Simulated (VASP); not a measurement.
Consider the following.

```cif
data_Yb4
_chemical_formula_sum 'Yb4'
_space_group_name_H-M_alt 'Fm-3m'
_space_group_IT_number 225
_space_group_name_Hall '-F 4 2 3'
_cell_length_a 5.42295
_cell_length_b 5.42295
_cell_length_c 5.42295
_cell_angle_alpha 90.000
_cell_angle_beta 90.000
_cell_angle_gamma 90.000
loop_
_atom_site_label
_atom_site_type_symbol
_atom_site_symmetry_multiplicity
_atom_site_Wyckoff_symbol
_atom_site_fract_x
_atom_site_fract_y
_atom_site_fract_z
_atom_site_occupancy
Yb1 Yb 4 a 0.00000 0.00000 0.00000 1
```
(The calculation used a cell of 1 atom; values per cell refer to that cell.)

Method: PBE GGA, VASP's PBE PAW potentials (set 64) (plane waves; VASP). Numerical set-up: 480 eV cut-off, 8×8×8 Γ-centred mesh, Gaussian smearing of 0.050 eV, potentials Yb_2.

The potential holds Yb divalent, with a closed 4f shell frozen in the core, so the shift towards trivalent Yb under pressure is missing.

Each relaxation starts from this fcc cell; other phases were not tried, though real Yb is bcc at 10 and 15 GPa.

### Question
The cell is relaxed at 10 GPa. What happens?

### Answer
The volume per atom goes from 39.87 to 27.81 Å³ (-30.2 %), and the cell becomes a = 4.809 Å, b = 4.809 Å, c = 4.809 Å, α = 90.00°, β = 90.00°, γ = 90.00°, space group Fm-3m.

### Question
The cell is relaxed at 15 GPa. What happens?

### Answer
The volume per atom goes from 39.87 to 24.35 Å³ (-38.9 %), and the cell becomes a = b = c = 4.601 Å, α = β = γ = 90.00°, space group Fm-3m.

Failed runs are left out, and for metals the shear rows, which the mesh's noise covers.

The compound is Yb in the fcc structure.
